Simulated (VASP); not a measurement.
Input:

```xyz
4
Lattice="3.8388 0.0000 0.0000 0.0000 3.7194 0.0000 0.0000 0.0000 3.7514" Properties=species:S:1:pos:R:3 pbc="T T T"
Cu     0.0000     1.8597     1.8757
Cu     1.9194     0.0000     1.8757
Cu     1.9194     1.8597     0.0000
Au     0.0720     0.0000     0.0000
```

Calculation: PBE GGA, VASP's PBE PAW potentials (set 64) (plane waves; VASP). Numerical set-up: 400 eV cut-off, 7×8×7 Γ-centred mesh, first-order Methfessel-Paxton smearing of 0.10 eV, potentials Cu Au.

Q: Give the stress tensor in GPa (positive for a compressed cell).

A: 
```
0.81  0.00  0.00
0.00  1.72  0.00
0.00  0.00  1.33
```
The pressure is its mean diagonal, 1.29 GPa.

The compound is Cu3Au in the L1_2 structure. The cell was not relaxed at this level, atoms are displaced from their ideal sites.
